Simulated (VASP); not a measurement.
Computed with PBEsol GGA, VASP's PBE PAW potentials (set 64) (plane waves; VASP).

VASP ran on this input.

**KPOINTS**
```
kpoints
0
Gamma
10 10 4
0 0 0
```

**POSCAR**
```
BN
1
    1.2526904821    -2.1697239507     0.0000000000
    1.2526904821     2.1697239507     0.0000000000
    0.0000000000     0.0000000000     6.8224324282
B N
2 2
Direct
  0.3333330000   0.6666670000   0.2500000000
  0.6666670000   0.3333330000   0.7500000000
  0.6666670000   0.3333330000   0.2500000000
  0.3333330000   0.6666670000   0.7206849423
```

### INCAR
```
SYSTEM = BN
PREC = Accurate
ENCUT = 600
EDIFF = 1E-7
NELM = 100
ALGO = Normal
LREAL = .FALSE.
LASPH = .TRUE.
ISMEAR = 0
SIGMA = 0.05
GGA = PS
LWAVE = .FALSE.
LCHARG = .FALSE.
ISIF = 2
```

POTCAR, in this order: B N (PBE.64 set). Program: vasp_std.

The run wrote:

**OSZICAR**
```
       N       E                     dE             d eps       ncg     rms          rms(c)
DAV:   1     0.753626666074E+02    0.75363E+02   -0.89070E+03  1200   0.137E+03
DAV:   2    -0.344157687500E+02   -0.10978E+03   -0.99309E+02  1780   0.290E+02
DAV:   3    -0.396795149499E+02   -0.52637E+01   -0.52189E+01  1512   0.677E+01
DAV:   4    -0.397375607928E+02   -0.58046E-01   -0.58002E-01  1516   0.754E+00
DAV:   5    -0.397384185134E+02   -0.85772E-03   -0.85758E-03  1512   0.922E-01    0.109E+01
DAV:   6    -0.366830187628E+02    0.30554E+01   -0.75887E+00  1432   0.236E+01    0.496E+00
DAV:   7    -0.363970537035E+02    0.28597E+00   -0.43970E-01  1532   0.621E+00    0.305E+00
DAV:   8    -0.363060348613E+02    0.91019E-01   -0.28870E-01  1492   0.415E+00    0.397E-01
DAV:   9    -0.363030483811E+02    0.29865E-02   -0.12578E-02  1428   0.105E+00    0.178E-01
DAV:  10    -0.363036972685E+02   -0.64889E-03   -0.10070E-03  1524   0.283E-01    0.366E-02
DAV:  11    -0.363037625170E+02   -0.65249E-04   -0.60420E-05  1548   0.746E-02    0.205E-02
DAV:  12    -0.363037872653E+02   -0.24748E-04   -0.31516E-05  1424   0.450E-02    0.281E-03
DAV:  13    -0.363037875044E+02   -0.23901E-06   -0.63523E-07  1560   0.806E-03    0.126E-03
DAV:  14    -0.363037876134E+02   -0.10901E-06   -0.18977E-07  1380   0.398E-03    0.605E-04
DAV:  15    -0.363037876246E+02   -0.11221E-07   -0.23070E-08   904   0.179E-03
   1 F= -.36303788E+02 E0= -.36303788E+02  d E =-.187221E-10
```

OUTCAR:
```
------------------------ aborting loop because EDIFF is reached ----------------------------------------
  FORCE on cell =-STRESS in cart. coord.  units (eV):
  Direction    XX          YY          ZZ          XY          YZ          ZX
  --------------------------------------------------------------------------------------
  Total       -0.1665679     -0.1665680     -0.5667922      0.0000000      0.0000000      0.0000000
  in kB       -7.1958889     -7.1958915    -24.4859483      0.0000000      0.0000000      0.0000000
  external PRESSURE =     -12.9592429 kB  Pullay stress =       0.0000000 kB
  volume of cell :       37.09
      direct lattice vectors                 reciprocal lattice vectors
     1.252690482 -2.169723951  0.000000000     0.399140895 -0.230444062  0.000000000
     1.252690482  2.169723951  0.000000000     0.399140895  0.230444062  0.000000000
     0.000000000  0.000000000  6.822432428     0.000000000  0.000000000  0.146575288
 POSITION                                       TOTAL-FORCE (eV/Angst)
 -----------------------------------------------------------------------------------
      1.25269      0.72324      1.70561        -0.000000      0.000000      0.139612
      1.25269     -0.72324      5.11682        -0.000000      0.000000     -2.683081
      1.25269     -0.72324      1.70561         0.000000     -0.000000     -0.195009
      1.25269      0.72324      4.91682        -0.000000      0.000000      2.738478
 -----------------------------------------------------------------------------------
    total drift:                               -0.000000      0.000005     -0.000040
  FREE ENERGIE OF THE ION-ELECTRON SYSTEM (eV)
  ---------------------------------------------------
  free  energy   TOTEN  =       -36.3037876246 eV

  energy  without entropy=      -36.3037876246  energy(sigma->0) =      -36.30378762
```
(Selected blocks of OUTCAR.)

Without a dispersion term in the relaxation, distances and binding between the weakly bound layers, chains or molecules are unreliable, and so is what depends on them.

The compound is BN in the hex structure. This cell was strained or had an atom moved on purpose.
